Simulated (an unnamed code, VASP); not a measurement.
# Cross-check of Ge between VASP and the unnamed code

One calculation is typed for both programs; each brings its own data sets. How far apart do they land? The cell is taken from a series of runs on this material, whose earlier steps may have relaxed, scaled, displaced or heated it; both programs get it as it stands.

Method: plane waves, with VASP 6.6.1 beside it; r2SCAN, in the unnamed code.

### 1. The starting structure

It takes space group Fd-3m (No. 227, cubic). The conventional cell has a = 5.658 Å, b = 5.658 Å, c = 5.658 Å, α = 90.00°, β = 90.00°, γ = 90.00°. Nearest to Ge lie 4 Ge at 2.45 Å.

As a file:

```cif
data_structure
_symmetry_space_group_name_H-M 'Fd-3m:1'
_symmetry_Int_Tables_number 227
_cell_length_a 5.6580
_cell_length_b 5.6580
_cell_length_c 5.6580
_cell_angle_alpha 90.000
_cell_angle_beta 90.000
_cell_angle_gamma 90.000
_cell_volume 181.13
loop_
_atom_site_label
_atom_site_type_symbol
_atom_site_symmetry_multiplicity
_atom_site_Wyckoff_symbol
_atom_site_fract_x
_atom_site_fract_y
_atom_site_fract_z
_atom_site_occupancy
Ge1 Ge 8 b 0.00000 0.00000 0.50000 1
```

### 2. VASP: relaxation of cell and atoms, r2SCAN

The relaxed volume is the usual yardstick between codes: in a stiff, nearly cubic crystal its relative difference is about their pressure difference at one cell divided by the bulk modulus.

Lines of VASP's logs that name or quote its potential files are left out.

Contents of INCAR:

```
SYSTEM = Ge
PREC = Accurate
ENCUT = 550
EDIFF = 1E-07
NELM = 120
ISMEAR = -1
SIGMA = 0.02
LREAL = .FALSE.
ALGO = Normal
METAGGA = R2SCAN
LASPH = .TRUE.
NBANDS = 138
LORBIT = 11
LWAVE = .FALSE.
LCHARG = .FALSE.
ISIF = 3
IBRION = 2
NSW = 80
EDIFFG = -0.005
GGA_COMPAT = .FALSE.
NELMIN = 4
EFERMI = MIDGAP
LMIXTAU = .TRUE.
KPAR = 4
```

Contents of POSCAR:

```
Ge
1.0
    0.0000000000      5.6580000000      5.6580000000
    5.6580000000      0.0000000000      5.6580000000
    5.6580000000      5.6580000000      0.0000000000
Ge
16
Direct
    0.2500000000      0.2500000000      0.2500000000
    0.3750000000      0.3750000000      0.3750000000
    0.2500000000      0.2500000000      0.7500000000
    0.3750000000      0.3750000000      0.8750000000
    0.2500000000      0.7500000000      0.2500000000
    0.3750000000      0.8750000000      0.3750000000
    0.2500000000      0.7500000000      0.7500000000
    0.3750000000      0.8750000000      0.8750000000
    0.7500000000      0.2500000000      0.2500000000
    0.8750000000      0.3750000000      0.3750000000
    0.7500000000      0.2500000000      0.7500000000
    0.8750000000      0.3750000000      0.8750000000
    0.7500000000      0.7500000000      0.2500000000
    0.8750000000      0.8750000000      0.3750000000
    0.7500000000      0.7500000000      0.7500000000
    0.8750000000      0.8750000000      0.8750000000
```

Contents of KPOINTS:

```
Automatic mesh
0
Gamma
4 4 4
0 0 0
```

PAW data sets: Ge_d (PBE family, release 64).

On the command line:

```console
$ mpirun -np 4 vasp_std
```

Numbers of over 12 decimals in the logs are rounded to 6 here.

Output:

```text
[banner, memory and clock lines left out]
running    4 mpi-ranks, on    1 nodes
 distrk:  each k-point on    1 cores,    4 groups
 distr:  one band on    1 cores,    1 groups

 POSCAR found type information on POSCAR Ge
 POSCAR found :  1 types and      16 ions
|                                                                             |
|               ----> ADVICE to this user running VASP <----                  |
|                                                                             |
|     You enforced a specific xc type in the INCAR file but a different       |
|     [... a line on the potential file left out ...]
|     I HOPE YOU KNOW WHAT YOU ARE DOING!                                     |
|                                                                             |

 LDA part: xc-table for (None), standard interpolation
 POSCAR, INCAR and KPOINTS ok, starting setup
 FFT: planning ... GRIDC
 FFT: planning ... GRID_SOFT
 FFT: planning ... GRID
 WAVECAR not read
 entering main loop
       N       E                     dE             d eps       ncg     rms          rms(c)
DAV:   1     0.332866261039E+04    0.33287E+04   -0.95222E+04  2584   0.479E+03
DAV:   2     0.542169616359E+03   -0.27865E+04   -0.26623E+04  2208   0.124E+03
DAV:   3    -0.140633788469E+03   -0.68280E+03   -0.64751E+03  2216   0.303E+02
DAV:   4    -0.237320150556E+03   -0.96686E+02   -0.91717E+02  2468   0.116E+02
DAV:   5    -0.243256639592E+03   -0.59365E+01   -0.58226E+01  2472   0.305E+01    0.998E+00
DAV:   6    -0.231910904805E+03    0.11346E+02   -0.39501E+00  2432   0.121E+01    0.518E+00
DAV:   7    -0.211045125594E+03    0.20866E+02   -0.32591E+00  2422   0.698E+00    0.181E+00
DAV:   8    -0.218063020541E+03   -0.70179E+01   -0.12566E+00  2386   0.386E+00    0.107E+00
DAV:   9    -0.221700028090E+03   -0.36370E+01   -0.17564E+00  2318   0.303E+00    0.817E-01
DAV:  10    -0.221873727429E+03   -0.17370E+00   -0.35695E-01  2428   0.213E+00    0.369E-01
DAV:  11    -0.221850979796E+03    0.22748E-01   -0.11327E-02  2456   0.492E-01    0.341E-01
DAV:  12    -0.221851502641E+03   -0.52284E-03   -0.58954E-03  2476   0.306E-01    0.295E-01
DAV:  13    -0.221878022221E+03   -0.26520E-01   -0.37453E-02  2324   0.638E-01    0.108E-01
DAV:  14    -0.221878617258E+03   -0.59504E-03   -0.17577E-03  2388   0.153E-01    0.970E-02
[...]
DAV:  19    -0.221886009523E+03   -0.15622E-03   -0.15596E-05  2360   0.127E-02    0.139E-02
DAV:  20    -0.221886402816E+03   -0.39329E-03   -0.15374E-04  2256   0.468E-02    0.594E-03
DAV:  21    -0.221886401085E+03    0.17309E-05   -0.54002E-06  2360   0.791E-03    0.746E-03
DAV:  22    -0.221886401560E+03   -0.47563E-06   -0.73766E-07  1666   0.296E-03    0.699E-03
DAV:  23    -0.221886414337E+03   -0.12776E-04   -0.37195E-06  2300   0.627E-03    0.277E-03
DAV:  24    -0.221886419600E+03   -0.52637E-05   -0.50798E-07  1650   0.232E-03    0.161E-03
DAV:  25    -0.221886426264E+03   -0.66632E-05   -0.11388E-07  1562   0.186E-03    0.482E-04
DAV:  26    -0.221886426186E+03    0.77649E-07   -0.13635E-07  1538   0.134E-03
   1 F= -.22188643E+03 E0= -.22188643E+03  d E =-.221886E+03
 curvature:   0.00 expect dE= 0.000E+00 dE for cont linesearch  0.000E+00
 trial: gam= 0.00000 g(F)=  0.255E-46 g(S)=  0.230E-01 ort = 0.000E+00 (trialstep = 0.100E+01)
 search vector abs. value=  0.230E-01
 bond charge predicted
       N       E                     dE             d eps       ncg     rms          rms(c)
DAV:   1    -0.222381378552E+03   -0.49495E+00   -0.69532E+00  2856   0.215E+01    0.412E+00
DAV:   2    -0.222020680739E+03    0.36070E+00   -0.47419E-01  2708   0.528E+00    0.214E+00
DAV:   3    -0.221874502602E+03    0.14618E+00   -0.24990E-01  2734   0.345E+00    0.458E-01
DAV:   4    -0.221886412205E+03   -0.11910E-01   -0.43962E-02  2256   0.110E+00    0.251E-01
DAV:   5    -0.221887499936E+03   -0.10877E-02   -0.77325E-03  2210   0.360E-01    0.911E-02
DAV:   6    -0.221891300107E+03   -0.38002E-02   -0.23668E-03  2212   0.190E-01    0.569E-02
DAV:   7    -0.221891674248E+03   -0.37414E-03   -0.65904E-04  2226   0.127E-01    0.748E-03
DAV:   8    -0.221891956363E+03   -0.28212E-03   -0.14253E-04  2228   0.519E-02    0.432E-03
DAV:   9    -0.221891972744E+03   -0.16381E-04   -0.13744E-05  2332   0.120E-02    0.232E-03
DAV:  10    -0.221891970056E+03    0.26876E-05   -0.77269E-07  1698   0.382E-03    0.965E-04
DAV:  11    -0.221891967661E+03    0.23952E-05   -0.20445E-07  1572   0.258E-03    0.205E-04
DAV:  12    -0.221891967986E+03   -0.32492E-06   -0.15880E-07  1568   0.180E-03    0.165E-04
DAV:  13    -0.221891967853E+03    0.13300E-06   -0.20567E-08  1234   0.991E-04    0.502E-05
DAV:  14    -0.221891967852E+03    0.10332E-08   -0.41119E-09  1186   0.268E-04
   2 F= -.22189197E+03 E0= -.22189196E+03  d E =-.554167E-02
 trial-energy change:   -0.005542  1 .order   -0.005913   -0.023048    0.011221
 step:   0.6579(harm=  0.6726)  dis= 0.00000  next Energy=  -221.893902 (dE=-0.748E-02)
 bond charge predicted
       N       E                     dE             d eps       ncg     rms          rms(c)
DAV:   1    -0.221950988926E+03   -0.59021E-01   -0.79353E-01  2848   0.706E+00    0.142E+00
DAV:   2    -0.221908855190E+03    0.42134E-01   -0.57148E-02  2708   0.185E+00    0.731E-01
DAV:   3    -0.221892520277E+03    0.16335E-01   -0.28126E-02  2748   0.116E+00    0.163E-01
DAV:   4    -0.221893381882E+03   -0.86161E-03   -0.50675E-03  2240   0.372E-01    0.870E-02
DAV:   5    -0.221893392093E+03   -0.10211E-04   -0.10036E-03  2212   0.124E-01    0.321E-02
DAV:   6    -0.221893895347E+03   -0.50325E-03   -0.29616E-04  2210   0.649E-02    0.192E-02
DAV:   7    -0.221893901946E+03   -0.65986E-05   -0.65510E-05  2212   0.392E-02    0.280E-03
DAV:   8    -0.221893922200E+03   -0.20255E-04   -0.12253E-05  2214   0.150E-02    0.100E-03
DAV:   9    -0.221893925480E+03   -0.32797E-05   -0.13610E-06  1652   0.398E-03    0.681E-04
DAV:  10    -0.221893926660E+03   -0.11798E-05   -0.68371E-08  1416   0.129E-03    0.306E-04
DAV:  11    -0.221893927614E+03   -0.95413E-06   -0.22931E-08  1258   0.792E-04    0.585E-05
DAV:  12    -0.221893927528E+03    0.85660E-07   -0.21219E-08  1196   0.709E-04
   3 F= -.22189393E+03 E0= -.22189392E+03  d E =-.750134E-02
 curvature:  -0.34 expect dE=-0.920E-06 dE for cont linesearch -0.920E-06
 trial: gam=-0.01079 g(F)=  0.313E-46 g(S)=  0.274E-05 ort = 0.251E-03 (trialstep = 0.932E+00)
 search vector abs. value=  0.426E-09
 reached required accuracy - stopping structural energy minimisation
```

From OUTCAR (step 2):

```text
ion  position               nearest neighbor table
   1  0.250  0.250  0.250-   2 2.45   4 2.45   6 2.45  10 2.45
   2  0.375  0.375  0.375-   1 2.45   3 2.45   5 2.45   9 2.45
   3  0.250  0.250  0.750-   2 2.45   4 2.45   8 2.45  12 2.45
   4  0.375  0.375  0.875-   1 2.45   3 2.45   7 2.45  11 2.45
   5  0.250  0.750  0.250-   2 2.45   6 2.45   8 2.45  14 2.45
   6  0.375  0.875  0.375-   1 2.45   5 2.45   7 2.45  13 2.45
   7  0.250  0.750  0.750-   4 2.45   6 2.45   8 2.45  16 2.45
   8  0.375  0.875  0.875-   3 2.45   5 2.45   7 2.45  15 2.45
   9  0.750  0.250  0.250-   2 2.45  10 2.45  12 2.45  14 2.45
  10  0.875  0.375  0.375-   1 2.45   9 2.45  11 2.45  13 2.45
  11  0.750  0.250  0.750-   4 2.45  10 2.45  12 2.45  16 2.45
  12  0.875  0.375  0.875-   3 2.45   9 2.45  11 2.45  15 2.45
  13  0.750  0.750  0.250-   6 2.45  10 2.45  14 2.45  16 2.45
  14  0.875  0.875  0.375-   5 2.45   9 2.45  13 2.45  15 2.45
  15  0.750  0.750  0.750-   8 2.45  12 2.45  14 2.45  16 2.45
  16  0.875  0.875  0.875-   7 2.45  11 2.45  13 2.45  15 2.45

  LATTYP: Found a face centered cubic cell.
 ALAT       =    11.3160000000

 Subroutine GETGRP returns: Found 48 space group operations
 (whereof 24 operations were pure point group operations)

The static configuration has the point symmetry T_d .
 The point group associated with its full space group is O_h .

 Found      8 irreducible k-points:

   k-points           NKPTS =      8   k-points in BZ     NKDIM =      8   number of bands    NBANDS=    138

   dimension x,y,z NGX =    64 NGY =   64 NGZ =   64
   dimension x,y,z NGXF=   128 NGYF=  128 NGZF=  128

   ENCUT  =  550.0 eV  40.42 Ry    6.36 a.u.  15.30 15.30 15.30*2*pi/ulx,y,z

   NELECT =     224.0000    total number of electrons

 k-points in reciprocal lattice and weights: Automatic mesh
   0.00000000  0.00000000  0.00000000       0.016
   0.25000000  0.00000000  0.00000000       0.125
   0.50000000  0.00000000  0.00000000       0.062
   0.25000000  0.25000000  0.00000000       0.094
   0.50000000  0.25000000  0.00000000       0.375
  -0.25000000  0.25000000  0.00000000       0.188
   0.50000000  0.50000000  0.00000000       0.047
  -0.25000000  0.50000000  0.25000000       0.094

 average (electrostatic) potential at core
       1 -79.5303       2 -79.5303       3 -79.5303       4 -79.5303       5 -79.5303
       6 -79.5303       7 -79.5303       8 -79.5303       9 -79.5303      10 -79.5303
      11 -79.5303      12 -79.5303      13 -79.5303      14 -79.5303      15 -79.5303
      16 -79.5303

 E-fermi :   4.8756

 k-point     1 :       0.0000    0.0000    0.0000
  band No.  band energies     occupation
    ...
    108       3.2397      2.00000
    109       3.2397      2.00000
    110       4.7086      1.99953
    111       4.7086      1.99953
    112       4.7086      1.99953
    113       5.0212      0.00138
    114       5.1204      0.00001
    115       5.1204      0.00001
    116       5.1204      0.00001
    117       5.1204      0.00001
    ...

 k-point     2 :       0.2500    0.0000    0.0000
  band No.  band energies     occupation
    ...
    108       2.8796      2.00000
    109       3.3815      2.00000
    110       3.3815      2.00000
    111       4.3606      2.00000
    112       4.3606      2.00000
    113       5.2496      0.00000
    114       5.8400      0.00000
    115       5.8400      0.00000
    116       5.8400      0.00000
    117       5.9678      0.00000
    ...

 k-point     3 :       0.5000    0.0000    0.0000
  band No.  band energies     occupation
    ...
    108       2.2134      2.00000
    109       3.7885      2.00000
    110       3.7885      2.00000
    111       3.7885      2.00000
    112       3.7885      2.00000
    113       5.6086      0.00000
    114       5.6086      0.00000
    115       6.3612      0.00000
    116       6.3612      0.00000
    117       6.3612      0.00000
    ...

  Total        0.0174097      0.0174097      0.0174097      0.0000000      0.0000000      0.0000000
  in kB        0.0762718      0.0762718      0.0762718      0.0000000      0.0000000      0.0000000
  external PRESSURE =       0.0762718 kB  Pullay stress =       0.0000000 kB

  energy-cutoff  :      550.00
  volume of cell :      365.71
      direct lattice vectors                 reciprocal lattice vectors
    -0.000000000  5.675916026  5.675916026    -0.088091508  0.088091508  0.088091508
     5.675916026  0.000000000  5.675916026     0.088091508 -0.088091508  0.088091508
     5.675916026  5.675916026  0.000000000     0.088091508  0.088091508 -0.088091508

 POSITION                                       TOTAL-FORCE (eV/Angst)
 -----------------------------------------------------------------------------------
      2.83796      2.83796      2.83796        -0.000000     -0.000000      0.000000
      4.25694      4.25694      4.25694        -0.000000      0.000000     -0.000000
      5.67592      5.67592      2.83796         0.000000     -0.000000      0.000000
      7.09490      7.09490      4.25694        -0.000000     -0.000000     -0.000000
      5.67592      2.83796      5.67592         0.000000      0.000000      0.000000
      7.09490      4.25694      7.09490        -0.000000      0.000000     -0.000000
      8.51387      5.67592      5.67592        -0.000000     -0.000000      0.000000
      9.93285      7.09490      7.09490         0.000000     -0.000000      0.000000
      2.83796      5.67592      5.67592        -0.000000      0.000000     -0.000000
      4.25694      7.09490      7.09490         0.000000      0.000000     -0.000000
      5.67592      8.51387      5.67592         0.000000     -0.000000      0.000000
      7.09490      9.93285      7.09490         0.000000     -0.000000     -0.000000
      5.67592      5.67592      8.51387         0.000000      0.000000      0.000000
      7.09490      7.09490      9.93285        -0.000000      0.000000     -0.000000
      8.51387      8.51387      8.51387         0.000000     -0.000000      0.000000
      9.93285      9.93285      9.93285         0.000000     -0.000000     -0.000000
 -----------------------------------------------------------------------------------
    total drift:                                0.000000      0.000000      0.000000

  FREE ENERGIE OF THE ION-ELECTRON SYSTEM (eV)
  ---------------------------------------------------
  free  energy   TOTEN  =      -221.8939275282 eV

  energy  without entropy=     -221.8939196495  energy(sigma->0) =     -221.89392359

 reached required accuracy - stopping structural energy minimisation

 total charge
# of ion       s       p       d       tot
------------------------------------------
    1        1.102   1.284  10.021  12.408
    2        1.102   1.284  10.021  12.408
    3        1.102   1.284  10.021  12.408
    4        1.102   1.284  10.021  12.408
    5        1.102   1.284  10.021  12.408
    6        1.102   1.284  10.021  12.408
    7        1.102   1.284  10.021  12.408
    8        1.102   1.284  10.021  12.408
    9        1.102   1.284  10.021  12.408
   10        1.102   1.284  10.021  12.408
   11        1.102   1.284  10.021  12.408
   12        1.102   1.284  10.021  12.408
   13        1.102   1.284  10.021  12.408
   14        1.102   1.284  10.021  12.408
   15        1.102   1.284  10.021  12.408
   16        1.102   1.284  10.021  12.408
--------------------------------------------------
tot         17.638  20.545 160.341 198.524

[... 3 further parts left out ...]
```

The run keeps the 48 symmetry operations of its start, so it cannot find a distortion of lower symmetry.

(Continued in part 2 of 2.)

[Lines on the potential files, build, host, timing and source positions are cut from VASP's logs without a mark.]

[Logs are printed without paths, hosts, clocks, repeated set-up lines and the standing remarks that a program may print on its own settings, such as how far it seeks lower states.]

[Hosts, paths, dates, database ids (printed as entryN), source tags and the programs' standing remarks are cut or masked in the printed files.]

[VASP runs that did not converge can be left out without a line of their own.]
